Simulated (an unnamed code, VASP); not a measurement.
**TiO2 in two plane-wave programs**

Aim: how closely do two programs agree when they are given the same cell, functional and k mesh? Of the first pair: The structure shown is the end of the unnamed-code relaxation below.

Method: plane waves, with VASP 6.6.1 beside it; LDA, in the unnamed code.

## Step 1: The starting structure

The cell holds 3 atoms: 1 Ti and 2 O. Cell: a = 2.934 Å, b = 2.934 Å, c = 28.308 Å, α = 90.0°, β = 90.0°, γ = 120.0°. Vacuum lies along c.

## Step 2: unnamed code: relaxation, LDA

The unnamed code runs on its default PAW (the set named soft_2) files.

This run makes the geometry at which the two programs are then compared.

Input file input.yaml:

```yaml
crystal:
  lattice:
    - [2.9344507829, 0.0, 0.0]
    - [-1.4672253914, 2.5413089241, 0.0]
    - [0.0, 0.0, 28.308]
  atoms:
    - { symbol: Ti, position: [0.0, 0.0, 0.3532570298] }
    - { symbol: O, position: [0.3333333333, 0.6666666667, 0.3868568633] }
    - { symbol: O, position: [0.6666666667, 0.3333333333, 0.3196571963] }
  periodic: [true, true, false]
kpoints:
  mp_grid: { grid: [9, 9, 1] }
hamiltonian:
  xc: lda
scf:
  occupations: { method: gaussian, width: 0.02 }
output:
  forces: true
  stress: true
  eigenvalues: true
  write_density: true
  write_potential: true
  elf: true
  volumetric_format: npy
relax:
  adjacent_minimum: "off"
  f_tol: 0.005
  max_steps: 80
  cell: { stress_2d_tol: 0.02 }
```

Command:

```sh
$ dft run input.yaml --threads 2 --pin off --max-ram 5120MiB --backend cpu --events-out ev --progress --plain --runs-dir out
```

Numbers of over 12 decimals in the logs are rounded to 6 here.

The program printed:

```text
Engine: dft, aarch64-unknown-linux-gnu
Pseudopotentials: kind: paw
Pseudopotential: Ti, paw, valence charge 12, recommended cutoff 420 eV (normal), Ti.paw
Pseudopotential: O, paw, valence charge 6, recommended cutoff 420 eV (normal), O.paw
Functional definition: SPW92
  exchange = slater_x
  correlation = pw_c
Crystal: 3 atoms, lattice volume = 211.103 Å³
Basis set: ecut = 420 eV, 4067 PW (Γ)
Bands: 16, of which v1, the nominal top of the filled ones, is band 12 counted from 1 (11 counted from 0)
Symmetry: 12 space group operations
Space group: P-3m1 (ITA 164), of the structure as read, at distance tolerance 6.0e-5 Å
k-points: 12 of 81
Non-local potential: Ti, projectors of the file, l = 0: 3, l = 1: 2, l = 2: 3, l = 3: 1
Non-local potential: O, projectors of the file, l = 0: 2, l = 1: 2, l = 2: 1
PAW form: soft (Blöchl's): semilocal exchange-correlation on the pseudo side does not see the compensation charge
PAW frozen core: Ti, regenerated for the run's functional, and the local potential with it (the file was generated under x = pbe(κ = 0.804, μ = 0.219515), c = pbe(β = 0.066725))
PAW frozen core: O, regenerated for the run's functional, and the local potential with it (the file was generated under x = pbe(κ = 0.804, μ = 0.219515), c = pbe(β = 0.066725))
PAW one-centre angular grid: Ti, 590 points (default); XC on 64 Gauss nodes
PAW one-centre angular grid: O, 110 points (default); XC on 64 Gauss nodes
Initial density: superposition of atomic densities (neutral atoms: chi_scale 0, normalization atom), corrected by the library's trained network
Initial wavefunctions: pseudopotential atomic-orbital guess
Functional: x = slater, c = lda
SCF iter   1: F=—  HF=-3564.687659 eV  |F-HF|=—  |Δ(HF+E_count)|=         —  Δρ=8.67e-3  dr2=1.54e-1  ethr=1.77e-3  ⟨swp⟩=11.9  Hψ=1598  notcnv=0
preconditioner: auto → none  [insulator: Δε(μ)=2.603 eV  Ē_g=10.072 eV  σ=0.020 eV  W_gap=1.00  n_scr=16 (ndim 8)  ℏωp=10.2 eV  f_vac=0.825  D(μ)=0.00/eV (n_scr^D=0)  ε∞_Penn≈2.0]
SCF iter   2: F=—  HF=-3564.715859 eV  |F-HF|=—  |Δ(HF+E_count)|=   2.82e-2  Δρ=1.18e-2  dr2=3.02e-1  ethr=6.41e-4  ⟨swp⟩=3.6  Hψ=556  notcnv=0
SCF iter   3: F=—  HF=-3564.660701 eV  |F-HF|=—  |Δ(HF+E_count)|=   5.52e-2  Δρ=3.56e-3  dr2=2.19e-2  ethr=6.41e-4  ⟨swp⟩=2.4  Hψ=324  notcnv=0
SCF iter   4: F=—  HF=-3564.658198 eV  |F-HF|=—  |Δ(HF+E_count)|=   2.50e-3  Δρ=1.15e-3  dr2=2.58e-3  ethr=9.11e-5  ⟨swp⟩=3.9  Hψ=505  notcnv=0
SCF iter   5: F=—  HF=-3564.657747 eV  |F-HF|=—  |Δ(HF+E_count)|=   4.51e-4  Δρ=2.08e-4  dr2=6.06e-5  ethr=1.08e-5  ⟨swp⟩=3.0  Hψ=365  notcnv=0
SCF iter   6: F=—  HF=-3564.657841 eV  |F-HF|=—  |Δ(HF+E_count)|=   9.33e-5  Δρ=5.17e-5  dr2=4.51e-6  ethr=2.53e-7  ⟨swp⟩=3.2  Hψ=413  notcnv=0
SCF iter   7: F=—  HF=-3564.657840 eV  |F-HF|=—  |Δ(HF+E_count)|=   2.70e-7  Δρ=2.02e-5  dr2=8.46e-7  ethr=1.88e-8  ⟨swp⟩=3.3  Hψ=365  notcnv=0
SCF iter   8: F=-3564.657840 eV  HF=-3564.657840 eV  |F-HF|=2.26e-8  |Δ(HF+E_count)|=   1.05e-7  Δρ=3.14e-6  dr2=2.53e-8  ethr=4.17e-10  ⟨swp⟩=15.9  Hψ=2214  notcnv=0
SCF 1 converged in 8 iterations: F = -3564.657840 eV  dr2 = 2.53e-8
  greatest PAW one-centre occupation: 0.999 electrons in one spin orbital (limit 2), on the Ti atom at site 0 (counted from 0), in its partial waves of l = 0
relax step   1: F+E_penalty+E_count = -3564.65784033 eV  Δ(F+E_penalty+E_count) = +0.000e0 eV  max|allowed force component| = 6.377e-5 eV/Å  Δτ_max = 0.0000 Å  P = -0.006 N/m  Ω = 211.103 Å³  fix = [c, alpha, beta]  reactions: c +0.000 N/m  (8 SCF iters, dr2 threshold 1.00e-7 eV, accepted)
Initial density: handed on by an earlier stage of this run
Initial wavefunctions: pseudopotential atomic-orbital guess (no wavefunctions were taken with the density)
iter 1 solved again at ethr=3.51e-8 eV; its pass at ethr=3.10e-3 eV (dr2=8.43e-6 eV) is discarded
SCF iter   1: F=—  HF=-3564.657772 eV  |F-HF|=—  |Δ(HF+E_count)|=         —  Δρ=3.24e-6  dr2=2.80e-8  ethr=3.51e-8  ⟨swp⟩=7.1  Hψ=2639  notcnv=0
preconditioner: auto → none  [insulator: Δε(μ)=2.850 eV  Ē_g=10.231 eV  σ=0.020 eV  W_gap=1.00  n_scr=16 (ndim 8)  ℏωp=10.2 eV  f_vac=0.823  D(μ)=0.00/eV (n_scr^D=0)  ε∞_Penn≈2.0]
SCF iter   2: F=—  HF=-3564.657840 eV  |F-HF|=—  |Δ(HF+E_count)|=   6.86e-5  Δρ=5.40e-6  dr2=6.62e-8  ethr=1.17e-10  ⟨swp⟩=4.2  Hψ=503  notcnv=0
SCF iter   3: F=—  HF=-3564.657840 eV  |F-HF|=—  |Δ(HF+E_count)|=   1.19e-8  Δρ=4.34e-7  dr2=2.92e-10  ethr=1.17e-10  ⟨swp⟩=3.1  Hψ=366  notcnv=0
SCF iter   4: F=—  HF=-3564.657840 eV  |F-HF|=—  |Δ(HF+E_count)|=  1.36e-12  Δρ=1.25e-7  dr2=1.69e-11  ethr=1.22e-12  ⟨swp⟩=3.5  Hψ=420  notcnv=0
SCF iter   5: F=-3564.657840 eV  HF=-3564.657840 eV  |F-HF|=3.64e-11  |Δ(HF+E_count)|=  4.09e-12  Δρ=3.56e-8  dr2=1.45e-12  ethr=1.00e-12  ⟨swp⟩=12.5  Hψ=1361  notcnv=0
SCF 2 converged in 5 iterations: F = -3564.657840 eV  dr2 = 1.45e-12
relax step   2: F+E_penalty+E_count = -3564.65784035 eV  Δ(F+E_penalty+E_count) = -1.754e-8 eV  max|allowed force component| = 3.019e-5 eV/Å  Δτ_max = 0.0000 Å  P = -0.006 N/m  Ω = 211.103 Å³  fix = [c, alpha, beta]  reactions: c +0.000 N/m  stress off target by 6.13e-3 N/m on what of the cell is left free  SCF on the basis re-selected at this cell (its energy is not comparable with the rows above)  (5 SCF iters)
basis re-selected at this cell: Δ(F+E_penalty+E_count) = -1.754e-8 eV, ΔP = -0.000 N/m vs the last step (what re-selecting the basis moved, of the pressure what is left beyond the Pulay correction that the steps carried, after the strain that the cell walked since its last selection, with what the two solves' SCF thresholds leave and, on support functions, any second-order correction that the steps lacked; it is no m [...]
WARN: The output density's exchange-correlation potential varies sharply where the density is thin. Do not read a vacuum level from v_tot or v_xc, or from such a field of the output density. On a cell that repeats whose density bears no net charge and no dipole along the vacuum's axis use v_es (v_loc + v_h of the components); under efield.dipole_correction with no amplitude use v_es + v_field, which holds any externa [...]
SCF converged after 5 iterations
Free energy (F): -3564.657840 eV
Harris-Foulkes:  -3564.657840 eV  (|F-HF|=3.64e-11)
Internal energy: -3564.657840 eV  (E = F + TS)
E sigma→0 (E₀):  -3564.657840 eV
Fermi energy:    -7.249387 eV
--- Per-component energies (eV) ---
  E_band       = -602.364819
  E_kinetic    = 622.716399
  E_local      = -44393.020255  (includes V_loc(G=0)·N_el)
  E_nonlocal   = 106.266960
  E_hartree    = 21806.331076
  E_xc         = -242.913719
  E_vxc        = -309.743934  (∫ρ·V_xc dr)
  E_paw        = -1290.698727  (= ΣΔE_a)
  E_vpaw       = -241.251246  (= ΣTr[D̂ρ^β])
  E_aug_tail   = 0.005198  (compensation charges beyond the density's cutoff)
  E_ewald      = 19826.135434
  E_core_change = 0.519793  (= ΣΔE_core)
  E_smearing   = -0.000000  (= −TS)
  E_closure    = -0.000000  (closes the sum)
  Σ components = -3564.657840   (vs F -3564.657840, Δ=0.00e0)
--- Forces (eV/Å), atoms counted from 1 ---
  atom   1  Ti     0.00000000     0.00000000     0.00000000
  atom   2  O      0.00000000     0.00000000     0.00003019
  atom   3  O      0.00000000    -0.00000000    -0.00003019
  max |Σ_I F_I| component: 1.85e-17 eV/Å
--- 2D stress c σ (N/m, compression-positive) ---
       -0.006131      -0.000000       0.000000
       -0.000000      -0.006131      -0.000000
        0.000000       0.000000       0.000000
  P = ½ c Tr σ = -0.0061 N/m
--- Band table (eV; the first three rows and the last of 12) ---
  k-point 0: bands = [... 8 lower, -12.4648, -9.3890, -8.7795, -8.7795, -5.8245, -5.8245, -3.9405, -1.2671]
  k-point 1: bands = [... 8 lower, -12.3198, -9.4541, -9.0751, -9.0629, -5.6517, -5.5146, -3.9942, -1.7134]
  k-point 2: bands = [... 8 lower, -11.8513, -10.6056, -9.5570, -8.7053, -5.4379, -4.9847, -4.1746, -2.2445]
  k-point 11: bands = [... 8 lower, -11.5096, -10.1398, -10.1398, -9.7172, -5.5931, -4.4186, -4.4186, -1.8392]
--- Relaxed structure (1 steps of the walk, 1 accepted, 1 SCFs on fresh bases) ---
  F+E_penalty+E_count = -3564.65784035 eV   max|allowed force component| = 3.019e-5 eV/Å   (the final SCF, on the basis selected at the relaxed cell)
  cell:  # Å, volume = 211.1025 Å³
    - [2.934451, -2.8867532130442806e-11, 0.0]
    - [-1.467225, 2.541309, 0.0]
    - [0.0, 0.0, 28.308]
  atoms:
    - { symbol: Ti, position: [0.0, 0.0, 0.353257] }
    - { symbol: O, position: [0.333333, 0.666667, 0.386857] }
    - { symbol: O, position: [0.666667, 0.333333, 0.3196571963] }
```

Wall time 3.8 s (2 threads of Arm Neoverse V1, shared host); peak memory 0.47 GiB.

Reading the cycles: dr2 is the Hartree energy of the density residual (eV), the measure of convergence; HF is the Harris–Foulkes estimate of the energy, which meets the free energy F at convergence.

## Step 3: VASP: single point, LDA, relaxed cell, pair 1

The same cell, functional (in two slightly different forms), mesh and smearing now go to VASP, with its own data sets.

Lines of VASP's logs that name or quote its potential files are left out.

Input file INCAR:

```
SYSTEM = TiO2
PREC = Accurate
ENCUT = 520
EDIFF = 1E-06
NELM = 120
ISMEAR = 0
SIGMA = 0.02
LREAL = .FALSE.
ALGO = Normal
GGA = PW92
NBANDS = 18
LASPH = .TRUE.
LORBIT = 11
LWAVE = .FALSE.
LCHARG = .FALSE.
ISIF = 2
LDIPOL = .TRUE.
IDIPOL = 3
DIPOL = 0.5 0.5 0.353
LVHAR = .TRUE.
GGA_COMPAT = .FALSE.
EFERMI = MIDGAP
NELMDL = -8
KPAR = 2
```

Input file POSCAR:

```
TiO2
1.0
    2.9344507829      0.0000000000      0.0000000000
   -1.4672253914      2.5413089241      0.0000000000
    0.0000000000      0.0000000000     28.3080000000
Ti O
1 2
Direct
    0.0000000000      0.0000000000      0.3532570298
    0.3333333333      0.6666666667      0.3868568633
    0.6666666667      0.3333333333      0.3196571963
```

Input file KPOINTS:

```
Automatic mesh
0
Gamma
9 9 1
0 0 0
```

Potentials, in the order of the species: Ti_sv and O (LDA family, release 64).

Command:

```sh
$ mpirun -np 2 vasp_std
```

The program printed:

```text
[banner, memory and clock lines left out]
running    2 mpi-ranks, on    1 nodes
 distrk:  each k-point on    1 cores,    2 groups
 distr:  one band on    1 cores,    1 groups

 POSCAR found type information on POSCAR TiO
 POSCAR found :  2 types and       3 ions
|                                                                             |
|               ----> ADVICE to this user running VASP <----                  |
|                                                                             |
|     You enforced a specific xc type in the INCAR file but a different       |
|     [... a line on the potential file left out ...]
|     I HOPE YOU KNOW WHAT YOU ARE DOING!                                     |
|                                                                             |

 LDA part: xc-table for (Slater(with rela. corr.)+PW92), standard interpolation
 POSCAR, INCAR and KPOINTS ok, starting setup
 FFT: planning ... GRIDC
 FFT: planning ... GRID_SOFT
 FFT: planning ... GRID
 WAVECAR not read
 entering main loop
       N       E                     dE             d eps       ncg     rms          rms(c)
DAV:   1     0.232518012679E+03    0.23252E+03   -0.11906E+04   536   0.107E+03
DAV:   2    -0.658447741567E+00   -0.23318E+03   -0.22568E+03   586   0.301E+02
DAV:   3    -0.354851740712E+02   -0.34827E+02   -0.34698E+02   678   0.121E+02
DAV:   4    -0.367397427357E+02   -0.12546E+01   -0.12531E+01   610   0.218E+01
DAV:   5    -0.368022218883E+02   -0.62479E-01   -0.62470E-01   666   0.374E+00
DAV:   6    -0.368031866430E+02   -0.96475E-03   -0.96473E-03   632   0.477E-01
DAV:   7    -0.368032105776E+02   -0.23935E-04   -0.23935E-04   646   0.678E-02
DAV:   8    -0.368032107693E+02   -0.19169E-06   -0.19162E-06   632   0.727E-03    0.228E+01
DAV:   9    -0.296295849429E+02    0.71736E+01   -0.47721E+01   546   0.811E+01    0.939E+00
DAV:  10    -0.291065006665E+02    0.52308E+00   -0.12099E+01   520   0.337E+01    0.748E+00
DAV:  11    -0.293073619003E+02   -0.20086E+00   -0.53814E+00   482   0.273E+01    0.707E+00
DAV:  12    -0.288553590640E+02    0.45200E+00   -0.21698E+00   450   0.153E+01    0.125E+00
DAV:  13    -0.288577221637E+02   -0.23631E-02   -0.43375E-02   528   0.180E+00    0.113E+00
DAV:  14    -0.288624398890E+02   -0.47177E-02   -0.86627E-02   522   0.196E+00    0.102E+00
[...]
DAV:  22    -0.288491868958E+02   -0.10184E-03   -0.55672E-05   522   0.453E-02    0.227E-02
DAV:  23    -0.288492244759E+02   -0.37580E-04   -0.30660E-05   574   0.384E-02    0.435E-03
DAV:  24    -0.288492384878E+02   -0.14012E-04   -0.12315E-05   546   0.205E-02    0.831E-03
DAV:  25    -0.288492493464E+02   -0.10859E-04   -0.48906E-06   544   0.138E-02    0.265E-03
DAV:  26    -0.288492533134E+02   -0.39670E-05   -0.37988E-07   406   0.661E-03    0.105E-03
DAV:  27    -0.288492566149E+02   -0.33015E-05   -0.15877E-07   390   0.264E-03    0.134E-03
DAV:  28    -0.288492577111E+02   -0.10962E-05   -0.34606E-08   346   0.151E-03    0.898E-04
DAV:  29    -0.288492581308E+02   -0.41968E-06   -0.37603E-08   302   0.148E-03
   1 F= -.28849258E+02 E0= -.28849258E+02  d E =0.000000E+00
```

Parts of OUTCAR (step 3):

```text
ion  position               nearest neighbor table
   1  0.000  0.000  0.353-   2 1.94   3 1.94   2 1.94   3 1.94   3 1.94   2 1.94
   2  0.333  0.667  0.387-   1 1.94   1 1.94   1 1.94
   3  0.667  0.333  0.320-   1 1.94   1 1.94   1 1.94

  LATTYP: Found a hexagonal cell.
 ALAT       =     2.9344507829
 C/A-ratio  =     9.6467796171

 Subroutine GETGRP returns: Found 12 space group operations
 (whereof  6 operations were pure point group operations)

The static configuration has the point symmetry C_3v.
 The point group associated with its full space group is D_3d.

 Found     12 irreducible k-points:

   k-points           NKPTS =     12   k-points in BZ     NKDIM =     12   number of bands    NBANDS=     18

   dimension x,y,z NGX =    24 NGY =   24 NGZ =  216
   dimension x,y,z NGXF=    48 NGYF=   48 NGZF=  432

   ENCUT  =  520.0 eV  38.22 Ry    6.18 a.u.   5.46  5.46 52.63*2*pi/ulx,y,z

   NELECT =      24.0000    total number of electrons

 k-points in reciprocal lattice and weights: Automatic mesh
   0.00000000  0.00000000  0.00000000       0.012
   0.11111111  0.00000000  0.00000000       0.074
   0.22222222 -0.00000000  0.00000000       0.074
   0.33333333  0.00000000  0.00000000       0.074
   0.44444444 -0.00000000  0.00000000       0.074
   0.11111111  0.11111111  0.00000000       0.074
   0.22222222  0.11111111  0.00000000       0.148
   0.33333333  0.11111111  0.00000000       0.148
   0.44444444  0.11111111  0.00000000       0.074
   0.22222222  0.22222222  0.00000000       0.074
   0.33333333  0.22222222  0.00000000       0.148
   0.33333333  0.33333333  0.00000000       0.025

 dipolmoment           0.000000      0.000000      0.000003 electrons x Angstroem

 average (electrostatic) potential at core
       1 -86.8997       2 -81.2562       3 -81.2562

 E-fermi :  -5.4410

 k-point     1 :       0.0000    0.0000    0.0000
  band No.  band energies     occupation
    ...
      8     -10.6521      2.00000
      9     -10.6521      2.00000
     10      -7.5743      2.00000
     11      -6.9620      2.00000
     12      -6.9620      2.00000
     13      -4.0305      0.00000
     14      -4.0305      0.00000
     15      -2.1393      0.00000
     16       0.5252      0.00000
     17       0.5252      0.00000
    ...

 k-point     2 :       0.1111    0.0000    0.0000
  band No.  band energies     occupation
    ...
      8     -10.5135      2.00000
      9     -10.4902      2.00000
     10      -7.6384      2.00000
     11      -7.2588      2.00000
     12      -7.2462      2.00000
     13      -3.8558      0.00000
     14      -3.7193      0.00000
     15      -2.1942      0.00000
     16       0.0831      0.00000
     17       0.4467      0.00000
    ...

 k-point     3 :       0.2222   -0.0000    0.0000
  band No.  band energies     occupation
    ...
      8     -10.1763      2.00000
      9     -10.0215      2.00000
     10      -8.7900      2.00000
     11      -7.7405      2.00000
     12      -6.8852      2.00000
     13      -3.6385      0.00000
     14      -3.1879      0.00000
     15      -2.3766      0.00000
     16      -0.4507      0.00000
     17       0.3181      0.00000
    ...

  Total        0.2656154      0.2656154      0.1014501      0.0000000      0.0000000      0.0000000
  in kB        2.0159064      2.0159064      0.7699625      0.0000000      0.0000000      0.0000000
  external PRESSURE =       1.6005918 kB  Pullay stress =       0.0000000 kB

  energy-cutoff  :      520.00
  volume of cell :      211.10
      direct lattice vectors                 reciprocal lattice vectors
     2.934450783  0.000000000  0.000000000     0.340779271  0.196749004  0.000000000
    -1.467225391  2.541308924  0.000000000     0.000000000  0.393498008  0.000000000
     0.000000000  0.000000000 28.308000000     0.000000000  0.000000000  0.035325703

 POSITION                                       TOTAL-FORCE (eV/Angst)
 -----------------------------------------------------------------------------------
      0.00000      0.00000     10.00000        -0.000000      0.000000     -0.000000
     -0.00000      1.69421     10.95114        -0.000000      0.000000      0.080049
      1.46723      0.84710      9.04886         0.000000     -0.000000     -0.080049
 -----------------------------------------------------------------------------------
    total drift:                               -0.000000     -0.000000      0.000119

  FREE ENERGIE OF THE ION-ELECTRON SYSTEM (eV)
  ---------------------------------------------------
  free  energy   TOTEN  =       -28.8492581308 eV

  energy  without entropy=      -28.8492581308  energy(sigma->0) =      -28.84925813

 vacuum level on the upper side and lower side of the slab         1.833         1.833

 total charge
# of ion       s       p       d       tot
------------------------------------------
    1        2.230   6.333   1.847  10.410
    2        1.568   3.465   0.000   5.034
    3        1.568   3.465   0.000   5.034
--------------------------------------------------
tot          5.367  13.264   1.847  20.477

[... 3 further parts left out ...]
```

The run ends at a pressure of 0.16 GPa, with forces up to 0.080 eV/Å.

## Step 4: Side by side

Known differences besides the potentials themselves: the unnamed code cuts the interaction across the vacuum, VASP repeats the sheet with a dipole correction (LDIPOL); the cutoff is 420 eV in the unnamed code and 520 eV in VASP; VASP's log shows a relativistic correction to its local exchange, the unnamed code's none. Total energies have different zeros and are not compared.

Compared:

| quantity | unnamed code | VASP | difference |
| --- | --- | --- | --- |
| gap on the k mesh (eV) | 2.850 | 2.821 | +0.029 |

Forces (eV/Å; atoms numbered as in POSCAR):

| atom | unnamed code x, y, z | VASP x, y, z |
| --- | --- | --- |
| Ti1 | 0.000, 0.000, 0.000 | 0.000, 0.000, 0.000 |
| O2 | 0.000, 0.000, 0.000 | 0.000, 0.000, 0.080 |
| O3 | 0.000, 0.000, 0.000 | 0.000, 0.000, -0.080 |

The forces differ by 38 meV/Å r.m.s., where the r.m.s. force is 0.000 eV/Å in the unnamed code and 0.038 eV/Å in VASP: the atoms lie near their places of rest in the unnamed code, so a percentage would say little (all taken over all components). A gap on the mesh is an upper bound, since the band edges may lie between its points. Where the cell holds vacuum, a pressure given here is an average over it and none of the material.

[end of part 1 of 2]

[Lines on the potential files, build, host, timing and source positions are cut from VASP's logs without a mark.]

[Logs are printed without paths, hosts, clocks, repeated set-up lines and the standing remarks that a program may print on its own settings, such as how far it seeks lower states.]

[Hosts, paths, dates, database ids (printed as entryN), source tags and the programs' standing remarks are cut or masked in the printed files.]

[VASP runs that did not converge can be left out without a line of their own.]
